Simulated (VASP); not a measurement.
A convergence study with VASP on SiO2 (rutile): one setting is varied, all else stays as given below, so the limit is that of these other settings.

```
CELL_PARAMETERS angstrom
      4.18000     0.00000     0.00000
      0.00000     4.18000     0.00000
      0.00000     0.00000     2.67000
ATOMIC_POSITIONS crystal
  Si 0.00000 0.00000 0.00000
  Si 0.50000 0.50000 0.50000
  O  0.30600 0.30600 0.00000
  O  0.80600 0.19400 0.50000
  O  0.19400 0.80600 0.50000
  O  0.69400 0.69400 0.00000
```

Calculation: PBEsol GGA, VASP's PBE PAW potentials (set 64) (plane waves; VASP). The tightest run used: 700 eV cut-off, 9×9×13 Monkhorst-Pack mesh, Gaussian smearing of 0.050 eV, potentials Si O.

### Question
The settings run are 1×1×1 mesh; 1×1×2 mesh; 2×2×3 mesh; 3×3×4 mesh; 3×3×5 mesh; 4×4×6 mesh; 5×5×7 mesh; 5×5×8 mesh; 6×6×9 mesh; 7×7×10 mesh; 7×7×11 mesh; 8×8×12 mesh; 9×9×13 mesh. From which on does the energy per atom stay within 0.01 eV/atom of the tightest run?

### Answer
From 3×3×4 mesh on: it is off by 0.0023 there and by no more than 0.01 in any finer run, while 2×2×3 mesh is off by 0.0145.
```tsv
setting	E (eV/atom)	pressure (GPa)	largest force (eV/Å)	irreducible k-points	difference judged (eV/atom)
1×1×1 mesh	-6.0447	26.42	3.342	1	2.1230
1×1×2 mesh	-8.4644	-4.01	0.326	1	0.2967
2×2×3 mesh	-8.1532	3.75	0.127	2	0.0145
3×3×4 mesh	-8.1700	3.54	0.094	6	0.0023
3×3×5 mesh	-8.1671	3.54	0.093	9	0.0006
4×4×6 mesh	-8.1678	3.56	0.093	9	0.0001
5×5×7 mesh	-8.1677	3.56	0.093	24	0.0000
5×5×8 mesh	-8.1677	3.56	0.093	24	0.0000
6×6×9 mesh	-8.1677	3.56	0.093	30	0.0000
7×7×10 mesh	-8.1677	3.56	0.093	50	0.0000
7×7×11 mesh	-8.1677	3.56	0.093	60	0.0000
8×8×12 mesh	-8.1677	3.56	0.093	60	0.0000
9×9×13 mesh	-8.1677	3.56	0.093	105	0.0000
```

Left out are rungs that failed or repeat a setting and relaxations that didn't move; long series are thinned to 24 rows.

The compound is SiO2 in the rutile structure, stishovite, a high-pressure form. The cell was not relaxed at this level, forces remain on its atoms.
